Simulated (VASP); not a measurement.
# VASP 6.6.1 run: SrTiO₃

INCAR

```
LWAVE = .FALSE.
LASPH = .TRUE.
EDIFF = 1E-7
SIGMA = 0.01
ALGO = Fast
NBANDS = 28
NELM = 80
PREC = Accurate
ENCUT = 520
GGA = PE
NSW = 0
ISIF = 2
IBRION = -1
LCHARG = .FALSE.
LREAL = .FALSE.
ISMEAR = 0
```

KPOINTS

```
KPOINTS created by Atomic Simulation Environment
0
Gamma
6 6 6
0 0 0
```

POSCAR

```
Sr Ti O
 1.0000000000000000
     3.8287144715000001    0.0000000000000000    0.0000000000000000
     0.0000000000000000    3.8287144715000001    0.0000000000000000
     0.0000000000000000    0.0000000000000000    3.9579665992000002
 Sr  Ti  O
   1   1   3
Cartesian
  0.0000000000000000  0.0000000000000000  0.0000000000000000
  1.9143572357500005  1.9143572357500005  1.9789832996000005
  1.9143572357500005  1.9143572357500005  0.0000000000000000
  1.9143572357500005  0.0000000000000000  1.9789832996000005
  0.0000000000000000  1.9143572357500005  1.9789832996000005
```

The recommended PBE PAW datasets give the neutral cell 40 valence electrons.

Command

```
mpirun -np 1 vasp_std
```

**Question.** How does this run end, and what does it give?

**Answer.** It didn't converge.

OSZICAR

```
N       E                     dE             d eps       ncg     rms          rms(c)
DAV:   1     0.431062681652E+03    0.43106E+03   -0.21517E+04  2240   0.160E+03
DAV:   2    -0.567160509091E+01   -0.43673E+03   -0.41767E+03  2564   0.442E+02
DAV:   3    -0.480545472988E+02   -0.42383E+02   -0.42101E+02  3056   0.133E+02
DAV:   4    -0.500849309324E+02   -0.20304E+01   -0.20261E+01  3384   0.249E+01
DAV:   5    -0.501350839661E+02   -0.50153E-01   -0.50144E-01  3064   0.326E+00    0.277E+01
RMM:   6    -0.398743559931E+02    0.10261E+02   -0.40065E+01  2903   0.372E+01    0.128E+01
RMM:   7    -0.398094174241E+02    0.64939E-01   -0.35297E+00  3080   0.127E+01    0.104E+01
RMM:   8    -0.399916707248E+02   -0.18225E+00   -0.24532E+00  3385   0.878E+00    0.350E+00
RMM:   9    -0.399358856240E+02    0.55785E-01   -0.63355E-01  3345   0.476E+00    0.162E+00
RMM:  10    -0.399544041986E+02   -0.18519E-01   -0.27407E-01  3666   0.222E+00    0.984E-01
...
RMM:  72    -0.399666303320E+02   -0.62279E-05   -0.78876E-05  2490   0.208E-02    0.134E-02
RMM:  73    -0.399666289632E+02    0.13688E-05   -0.12966E-06  2578   0.208E-02    0.139E-02
RMM:  74    -0.399666343898E+02   -0.54266E-05   -0.71708E-05  2135   0.195E-02    0.140E-02
RMM:  75    -0.399666328786E+02    0.15112E-05   -0.36907E-07  2038   0.195E-02    0.141E-02
RMM:  76    -0.399666375933E+02   -0.47146E-05   -0.65512E-05  2837   0.206E-02    0.129E-02
RMM:  77    -0.399666362150E+02    0.13783E-05    0.33312E-07  2487   0.194E-02    0.134E-02
RMM:  78    -0.399666405800E+02   -0.43650E-05   -0.59153E-05  2493   0.186E-02    0.140E-02
RMM:  79    -0.399666389329E+02    0.16471E-05    0.97878E-07  2106   0.183E-02    0.139E-02
RMM:  80    -0.399666427635E+02   -0.38306E-05   -0.53929E-05  2109   0.176E-02
   1 F= -.39966643E+02 E0= -.39966643E+02  d E =-.299505E-49
```

Standard output (part)

```
...
 num prob  num prob  num prob  num prob  num prob  num prob  num prob  num prob  num prob  num prob  num prob  num prob  num prob  num prob  num prob  num prob  num prob  num prob  num prob  num prob  num prob  num prob  num prob RMM:  35    -0.399662999512E+02   -0.14061E-04   -0.22534E-04  2886   0.570E-02    0.154E-02
 num prob  num prob  num prob  num prob  num prob  num prob WARNING in EDDRMM: call to ZHEGV failed, returncode =   6  3     12
 num prob  num prob  num prob  num prob  num prob  num prob  num prob  num prob  num prob RMM:  36    -0.399663322474E+02   -0.32296E-04   -0.40510E-04  3054   0.551E-02    0.141E-02
 num prob  num prob  num prob  num prob  num prob  num prob  num prob  num prob  num prob  num prob  num prob  num prob  num prob  num prob  num prob  num prob  num prob  num prob  num prob  num prob  num prob WARNING in EDDRMM: call to ZHEGV failed, returncode =   6  3     19
 num prob  num prob  num prob  num prob  num prob  num prob  num prob  num prob  num prob  num prob  num prob RMM:  37    -0.399663423360E+02   -0.10089E-04   -0.17438E-04  2769   0.534E-02    0.133E-02
 num prob  num prob  num prob  num prob  num prob  num prob  num prob  num prob  num prob  num prob  num prob  num prob  num prob  num prob  num prob  num prob  num prob  num prob  num prob  num prob  num prob  num prob RMM:  38    -0.399663715558E+02   -0.29220E-04   -0.36229E-04  2828   0.504E-02    0.137E-02
 num prob  num prob  num prob  num prob  num prob  num prob  num prob  num prob  num prob  num prob  num prob  num prob  num prob  num prob  num prob  num prob  num prob  num prob  num prob  num prob  num prob  num prob  num prob  num prob  num prob WARNING in EDDRMM: call to ZHEGV failed, returncode =
```

The VASP run behind this (5 atoms in its input) lasted 4.2 min of wall time on one MPI rank of Intel Xeon Platinum 8488C. The host was shared with other jobs, which can slow a run.
